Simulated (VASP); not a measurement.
VASP 6.6.1, PBE single-point calculation, GaBAs2 (distorted ordered alloy on zincblende lattice)

INCAR

```
LCHARG = .FALSE.
ISIF = 2
IBRION = -1
NSW = 0
SIGMA = 0.02
LREAL = .FALSE.
LWAVE = .FALSE.
ISMEAR = -1
LASPH = .TRUE.
ENCUT = 520
PREC = Accurate
NBANDS = 21
NELM = 120
GGA = PE
EDIFF = 1E-7
```

KPOINTS

```
KPOINTS created by Atomic Simulation Environment
0
Gamma
6 6 6
0 0 0
```

POSCAR

```
B  Ga As
 1.0000000000000000
     1.8576999999999999    1.0480000000000000    6.1875999999999998
    -1.8786000000000000    1.0359000000000000    6.1959999999999997
    -0.0210000000000000   -2.2090000000000001    6.2135999999999996
 B   Ga  As
   1   1   2
Cartesian
 -0.1090065100000000 -2.0054610400000001  6.1814387599999998
  0.3140841799999999 -0.1002176000000001  9.2919076000000000
 -0.0331624900000001 -0.2153589200000000  6.7643594799999995
  0.0234973399999998  0.1229782000000001 16.6062117600000008
```

VASP ran with the recommended PBE PAW datasets (26 valence electrons in the cell).

Command

```
mpirun -np 1 vasp_std
```

OSZICAR

```
N       E                     dE             d eps       ncg     rms          rms(c)
DAV:   1     0.159254688220E+03    0.15925E+03   -0.11708E+04  4837   0.150E+03
DAV:   2    -0.444684284743E+00   -0.15970E+03   -0.15219E+03  5170   0.367E+02
DAV:   3    -0.173894184944E+02   -0.16945E+02   -0.16641E+02  5680   0.921E+01
DAV:   4    -0.178410161955E+02   -0.45160E+00   -0.45029E+00  5911   0.154E+01
DAV:   5    -0.178478006375E+02   -0.67844E-02   -0.67834E-02  5489   0.181E+00    0.561E+00
DAV:   6    -0.172059934737E+02    0.64181E+00   -0.15152E+00  6250   0.138E+01    0.301E+00
DAV:   7    -0.171551124353E+02    0.50881E-01   -0.34775E-01  5419   0.301E+00    0.139E+00
DAV:   8    -0.171482100048E+02    0.69024E-02   -0.42570E-02  5794   0.135E+00    0.360E-01
DAV:   9    -0.171489478637E+02   -0.73786E-03   -0.45595E-03  5648   0.523E-01    0.104E-01
DAV:  10    -0.171491457073E+02   -0.19784E-03   -0.82226E-04  5532   0.176E-01    0.437E-02
DAV:  11    -0.171492476250E+02   -0.10192E-03   -0.16438E-04  5709   0.760E-02    0.214E-02
DAV:  12    -0.171492611020E+02   -0.13477E-04   -0.19120E-05  5613   0.238E-02    0.793E-03
DAV:  13    -0.171492649280E+02   -0.38261E-05   -0.63010E-06  5542   0.165E-02    0.172E-03
DAV:  14    -0.171492650345E+02   -0.10640E-06   -0.38445E-07  5911   0.369E-03    0.794E-04
DAV:  15    -0.171492650937E+02   -0.59231E-07   -0.75755E-08  4223   0.173E-03
   1 F= -.17149265E+02 E0= -.17148988E+02  d E =-.554559E-03
```

From OUTCAR

```
k-points           NKPTS =    112   k-points in BZ     NKDIM =    112   number of bands    NBANDS=     21

   NELECT =      26.0000    total number of electrons

   dimension x,y,z NGX =    50 NGY =   50 NGZ =   50
   dimension x,y,z NGXF=   100 NGYF=  100 NGZF=  100

  energy-cutoff  :      520.00
  volume of cell :       75.29
      direct lattice vectors                 reciprocal lattice vectors
     1.857700000  1.048000000  6.187600000     0.267272544  0.153305373  0.055404965
    -1.878600000  1.035900000  6.196000000    -0.268024663  0.155034513  0.054210558
    -0.021000000 -2.209000000  6.213600000     0.001111307 -0.307259265  0.051707162

 k-points in reciprocal lattice and weights: KPOINTS created by Atomic Simulation Env
   0.00000000  0.00000000  0.00000000       0.005
   0.16666667 -0.00000000  0.00000000       0.009
   0.33333333 -0.00000000  0.00000000       0.009
   0.50000000 -0.00000000  0.00000000       0.005
  -0.00000000  0.16666667  0.00000000       0.009
   0.16666667  0.16666667  0.00000000       0.009
   0.33333333  0.16666667  0.00000000       0.009
   0.50000000  0.16666667 -0.00000000       0.009
   ...

 E-fermi :   4.8333

 k-point     1 :       0.0000    0.0000    0.0000
  band No.  band energies     occupation
      1     -10.8089      2.00000
      2     -10.6029      2.00000
      3     -10.5877      2.00000
      4     -10.5137      2.00000
      5     -10.5025      2.00000
      6      -9.4082      2.00000
      7      -7.0486      2.00000
      8      -3.3045      2.00000
      9       1.3696      2.00000
     10       3.2586      2.00000
     11       3.9185      2.00000
     12       4.8027      1.64374
     13       5.1492      0.00000
     14       5.5844      0.00000
     15       5.9877      0.00000
     16       6.2641      0.00000
     17       7.9444      0.00000
     18       8.4306      0.00000
     19       9.8646      0.00000
     20      10.6840      0.00000
     21      11.9854      0.00000

 k-point     2 :       0.1667   -0.0000    0.0000
  band No.  band energies     occupation
      1     -10.8141      2.00000
      2     -10.5912      2.00000
      3     -10.5858      2.00000
      4     -10.5143      2.00000
      5     -10.5073      2.00000
      6      -9.1238      2.00000
      7      -6.8641      2.00000
      8      -3.0381      2.00000
      9       0.4835      2.00000
     10       1.9333      2.00000
     11       2.9670      2.00000
     12       3.4739      2.00000
     13       4.4329      2.00000
     14       5.6618      0.00000
     15       6.9287      0.00000
     16       7.3445      0.00000
     17       7.8884      0.00000
     18       9.8700      0.00000
     19      10.3142      0.00000
     20      11.0637      0.00000
     21      12.3922      0.00000

 k-point     3 :       0.3333   -0.0000    0.0000
  band No.  band energies     occupation
      1     -10.8289      2.00000
      2     -10.5884      2.00000
      3     -10.5620      2.00000
      4     -10.5247      2.00000
      5     -10.5027      2.00000
      6      -8.3716      2.00000
      7      -6.5161      2.00000
      8      -2.5554      2.00000
      9      -0.8672      2.00000
     10       0.1247      2.00000
     11       1.5026      2.00000
     12       2.2425      2.00000
     13       3.5826      2.00000
     14       5.2698      0.00000
     15       6.8816      0.00000
     16       8.1043      0.00000
     17       9.2555      0.00000
     18      10.2912      0.00000
     19      10.9801      0.00000
     20      11.9072      0.00000
     21      12.6670      0.00000

 k-point     4 :       0.5000   -0.0000    0.0000
  band No.  band energies     occupation
      1     -10.8375      2.00000
      2     -10.5893      2.00000
      3     -10.5484      2.00000
      4     -10.5300      2.00000
      5     -10.4985      2.00000
      6      -7.7679      2.00000
      7      -6.4941      2.00000
      8      -2.3721      2.00000
      9      -1.6029      2.00000
     10      -0.1196      2.00000
     11       0.6550      2.00000
     12       1.6732      2.00000
     13       3.2562      2.00000
     14       5.0572      0.00003
     15       6.7121      0.00000
     16       8.6086      0.00000
     17       9.1378      0.00000
     18       9.8957      0.00000
     19      11.9209      0.00000
     20      12.0010      0.00000
     21      12.3669      0.00000

 k-point     5 :      -0.0000    0.1667    0.0000
  band No.  band energies     occupation
      1     -10.8260      2.00000
      2     -10.5895      2.00000
      3     -10.5750      2.00000
      4     -10.5187      2.00000
      5     -10.5054      2.00000
      6      -9.1112      2.00000
      7      -6.8290      2.00000
      8      -3.0841      2.00000
      9       0.5799      2.00000
     10       1.8145      2.00000
     11       2.6679      2.00000
     12       3.6280      2.00000
     13       4.3179      2.00000
     14       5.6851      0.00000
     15       6.9509      0.00000
     16       7.4645      0.00000
     17       8.6995      0.00000
     18       9.5104      0.00000
     19      10.3405      0.00000
     20      10.5788      0.00000
     21      12.5161      0.00000

 k-point     6 :       0.1667    0.1667    0.0000
  band No.  band energies     occupation
      1     -10.8126      2.00000
      2     -10.6036      2.00000
      3     -10.5770      2.00000
      4     -10.5175      2.00000
      5     -10.5043      2.00000
      6      -9.0782      2.00000
      7      -6.9515      2.00000
      8      -2.9165      2.00000
      9      -0.0289      2.00000
     10       2.2756      2.00000
     11       2.7067      2.00000
     12       3.7661      2.00000
     13       4.5792      1.99999
     14       6.1353      0.00000
     15       6.8835      0.00000
     16       7.3353      0.00000
     17       8.0967      0.00000
     18       9.3635      0.00000
     19       9.9172      0.00000
     20      11.0486      0.00000
     21      12.2590      0.00000

 k-point     7 :       0.3333    0.1667    0.0000
  band No.  band energies     occupation
      1     -10.8139      2.00000
      2     -10.5971      2.00000
      3     -10.5730      2.00000
      4     -10.5276      2.00000
      5     -10.4989      2.00000
      6      -8.5169      2.00000
      7      -6.7457      2.00000
      8      -2.5515      2.00000
      9      -0.8549      2.00000
     10       0.7902      2.00000
     11       1.7520      2.00000
     12       2.5405      2.00000
     13       3.2982      2.00000
     14       6.2231      0.00000
     15       7.3941      0.00000
     16       8.4212      0.00000
     17       9.0800      0.00000
     18       9.6865      0.00000
     19      10.7045      0.00000
     20      11.3005      0.00000
     21      11.7160      0.00000

 k-point     8 :       0.5000    0.1667   -0.0000
  band No.  band energies     occupation
      1     -10.8314      2.00000
      2     -10.5823      2.00000
      3     -10.5614      2.00000
      4     -10.5327      2.00000
      5     -10.4981      2.00000
      6      -7.7284      2.00000
      7      -6.5262      2.00000
      8      -2.4811      2.00000
      9      -1.4419      2.00000
     10      -0.0092      2.00000
     11       0.6822      2.00000
     12       1.2804      2.00000
     13       2.5036      2.00000
     14       6.1611      0.00000
     15       7.9533      0.00000
     16       8.1343      0.00000
     17       8.9112      0.00000
     18      10.4272      0.00000
     19      10.9668      0.00000
     20      12.0439      0.00000
     21      12.7971      0.00000

 k-point     9 :      -0.3333    0.1667   -0.0000
  band No.  band energies     occupation
      1     -10.8451      2.00000
      2     -10.5776      2.00000
      3     -10.5495      2.00000
      4     -10.5270      2.00000
      5     -10.5064      2.00000
      6      -7.8531      2.00000
      7      -6.2408      2.00000
      8      -2.5985      2.00000
      9      -1.4622      2.00000
     10      -0.0681      2.00000
     11       0.5910      2.00000
     12       1.0114      2.00000
     13       2.9977      2.00000
     14       6.2335      0.00000
     15       7.5244      0.00000
     16       8.5142      0.00000
     17       9.2861      0.00000
     18       9.8441      0.00000
     19      10.9401      0.00000
     20      11.2776      0.00000
     21      12.1752      0.00000

 ...

  Total        4.2635375      2.4107300      3.5831220     -2.9294465     -0.4061419      3.4602226
  in kB       90.7253480     51.2987919     76.2465425    -62.3367465     -8.6424401     73.6313217
  external PRESSURE =      72.7568941 kB  Pullay stress =       0.0000000 kB

 POSITION                                       TOTAL-FORCE (eV/Angst)
 -----------------------------------------------------------------------------------
     -0.10901     -2.00546      6.18144         0.091757     -3.703009     -0.072451
      0.31408     -0.10022      9.29191        -4.089120      2.265646     -1.867067
     -0.03316     -0.21536      6.76436         0.067225      3.886853      1.917379
      0.02350      0.12298     16.60621         3.930137     -2.449489      0.022139
 -----------------------------------------------------------------------------------
    total drift:                               -0.000666     -0.000312     -0.000294

  FREE ENERGIE OF THE ION-ELECTRON SYSTEM (eV)
  ---------------------------------------------------
  free  energy   TOTEN  =       -17.1492650937 eV

  energy  without entropy=      -17.1487105349  energy(sigma->0) =      -17.14898781
```

- gap between bands v and c on the k mesh: -0.47 eV (bands overlap: a metal)
- least direct gap on the k mesh: 0.44 eV
- pressure: 7.3 GPa
- largest force: 5.03 eV/Å

Band v is the last that the valence electrons fill when counted band by band, and c is the next.

The run took about 6.2 min on one core of a shared host (Intel Xeon Platinum 8488C) and held 0.44 GiB at most.
